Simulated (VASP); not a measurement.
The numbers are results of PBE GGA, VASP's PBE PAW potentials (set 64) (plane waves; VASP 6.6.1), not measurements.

VASP ran on this input.

**POSCAR**
```
HgSe
1.0
  0.0000000000   3.0393793525   3.0393793525
  3.0393793525   0.0000000000   3.0393793525
  3.0393793525   3.0393793525   0.0000000000
Hg Se
1 1
direct
  0.0000000000   0.0000000000   0.0000000000
  0.2500000000   0.2500000000   0.2500000000
```

KPOINTS:
```
kpoints
0
gamma
  10 10 10
0 0 0
```

**INCAR**
```
LCHARG  =  .FALSE.
IBRION  =  2   # conjugate gradients
ISIF  =  3
NSW  =  40   # most ionic steps
PREC  =  Accurate
SYSTEM  =  HgSe
ALGO  =  Normal   # blocked Davidson
LASPH  =  .TRUE.
NELM  =  100   # most electronic steps
ENCUT  =  480   # plane-wave cut-off (eV)
PSTRESS  =  50   # kbar
LREAL  =  .FALSE.
LMAXMIX  =  6
ISMEAR  =  1
LWAVE  =  .FALSE.
EDIFFG  =  -0.01   # ionic stop
EDIFF  =  1E-7
GGA  =  PE
SIGMA  =  0.1
```

POTCAR, in this order: Hg Se (PBE.64 set). Program: vasp_std.

The resulting files:

**OUTCAR**
```
 ion  position               nearest neighbor table
   1  0.000  0.000  0.000-   2 2.63   2 2.63   2 2.63   2 2.63
   2  0.250  0.250  0.250-   1 2.63   1 2.63   1 2.63   1 2.63
  LATTYP: Found a face centered cubic cell.
 ALAT       =     6.0787587050
 Subroutine PRICEL returns:
 Original cell was already a primitive cell.
 Subroutine GETGRP returns: Found 24 space group operations
The static configuration has the point symmetry T_d .
The dynamic configuration has the point symmetry T_d .
 Subroutine INISYM returns: Found 24 space group operations
 Subroutine IBZKPT returns following result:
 Found     47 irreducible k-points:

 Following reciprocal coordinates:
            Coordinates               Weight
  0.000000  0.000000  0.000000      1.000000
  0.100000  0.000000  0.000000      8.000000
  0.200000  0.000000  0.000000      8.000000
  0.300000  0.000000  0.000000      8.000000
  0.400000  0.000000  0.000000      8.000000
  0.500000  0.000000  0.000000      4.000000
  0.100000  0.100000  0.000000      6.000000
  0.200000  0.100000  0.000000     24.000000
  0.300000  0.100000  0.000000     24.000000
...
```

**OSZICAR**
```
       N       E                     dE             d eps       ncg     rms          rms(c)
DAV:   1     0.111686906628E+03    0.11169E+03   -0.83317E+03  1230   0.116E+03
DAV:   2     0.352339038677E+00   -0.11133E+03   -0.10536E+03  1367   0.276E+02
DAV:   3    -0.429455544061E+01   -0.46469E+01   -0.46193E+01  1462   0.584E+01
DAV:   4    -0.431851834471E+01   -0.23963E-01   -0.23959E-01  1327   0.433E+00
DAV:   5    -0.431864956125E+01   -0.13122E-03   -0.13122E-03  1457   0.302E-01    0.848E+00
DAV:   6    -0.402225478167E+01    0.29639E+00   -0.61778E-01  1743   0.122E+01    0.644E+00
DAV:   7    -0.401142214925E+01    0.10833E-01   -0.14108E-01  1332   0.315E+00    0.275E+00
DAV:   8    -0.401052215929E+01    0.89999E-03   -0.18460E-02  1272   0.199E+00    0.237E-01
DAV:   9    -0.401033425877E+01    0.18790E-03   -0.23198E-03  1422   0.779E-01    0.994E-02
DAV:  10    -0.401033488247E+01   -0.62370E-06   -0.20285E-04  1282   0.215E-01    0.323E-02
DAV:  11    -0.401035058159E+01   -0.15699E-04   -0.52415E-05  1247   0.839E-02    0.160E-02
DAV:  12    -0.401034847173E+01    0.21099E-05   -0.13571E-05  1437   0.595E-02    0.540E-03
DAV:  13    -0.401034875327E+01   -0.28154E-06   -0.15314E-06  1237   0.826E-03    0.248E-03
DAV:  14    -0.401034867999E+01    0.73284E-07   -0.17349E-07  1111   0.507E-03
   1 F= -.22579047E+01 E0= -.22579752E+01  d E =-.225790E+01
```

OUTCAR:
```
------------------------ aborting loop because EDIFF is reached ----------------------------------------
  FORCE on cell =-STRESS in cart. coord.  units (eV):
  Direction    XX          YY          ZZ          XY          YZ          ZX
  --------------------------------------------------------------------------------------
  Total        1.7533087      1.7533087      1.7533087     -0.0000000      0.0000000      0.0000000
  in kB       50.0246714     50.0246714     50.0246714     -0.0000000      0.0000000      0.0000000
  external PRESSURE =       0.0246714 kB  Pullay stress =      50.0000000 kB
  volume of cell :       56.15
      direct lattice vectors                 reciprocal lattice vectors
     0.000000000  3.039379353  3.039379353    -0.164507270  0.164507270  0.164507270
     3.039379353  0.000000000  3.039379353     0.164507270 -0.164507270  0.164507270
     3.039379353  3.039379353  0.000000000     0.164507270  0.164507270 -0.164507270
  FREE ENERGIE OF THE ION-ELECTRON SYSTEM (eV)
  ---------------------------------------------------
  free  energy   TOTEN  =        -4.0103486800 eV

  energy  without entropy=       -4.0105602518  energy(sigma->0) =       -4.01041920
  enthalpy is  TOTEN    =        -2.2579046990 eV   P V=        1.7524439810

 reached required accuracy - stopping structural energy minimisation
```
(Selected blocks of OUTCAR.)

**OUTCAR**
```
 val. band max:        1.6604968096   @ k =   0.1000   0.0000   0.0000

 cond. band min:       1.7657775686   @ k =   0.0000   0.0000   0.0000


 Fermi energy:         1.7571073803

 k-point     1 :       0.0000    0.0000    0.0000
  band No.  band energies     occupation
      1     -11.7136      2.00000
      2      -5.4174      2.00000
      3      -5.4174      2.00000
      4      -5.4174      2.00000
      5      -4.6700      2.00000
      6      -4.6700      2.00000
      7       0.8304      2.00000
      8       1.7658      0.85386
      9       1.7658      0.85386
     10       1.7658      0.85386
     11       7.2542      0.00000
     12       7.2542      0.00000
     13       7.2542      0.00000

 k-point     2 :       0.1000    0.0000    0.0000
  band No.  band energies     occupation
      1     -11.6702      2.00000
      2      -5.4003      2.00000
      3      -5.3973      2.00000
      4      -5.3973      2.00000
      5      -4.6718      2.00000
      6      -4.6718      2.00000
      7       0.1686      2.00000
      8       1.6605      2.04249
      9       1.6605      2.04249
     10       2.2398     -0.00000
     11       6.9929      0.00000
     12       7.3998      0.00000
     13       7.3998      0.00000

 k-point     3 :       0.2000    0.0000    0.0000
  band No.  band energies     occupation
      1     -11.5543      2.00000
      2      -5.3471      2.00000
      3      -5.3471      2.00000
      4      -5.3244      2.00000
      5      -4.6714      2.00000
      6      -4.6714      2.00000
      7      -0.9195      2.00000
      8       1.4008      2.00001
      9       1.4008      2.00001
     10       2.7211     -0.00000
     11       6.9301      0.00000
     12       7.7173      0.00000
     13       7.7173      0.00000

 k-point     4 :       0.3000    0.0000    0.0000
  band No.  band energies     occupation
      1     -11.4061      2.00000
      2      -5.2925      2.00000
      3      -5.2925      2.00000
...
```

Unless said otherwise, spin-orbit coupling is left out, though it shifts the bands of the heavy elements here.

The compound is HgSe in the zinc blende structure. It was relaxed first under an external pressure of 5 GPa.
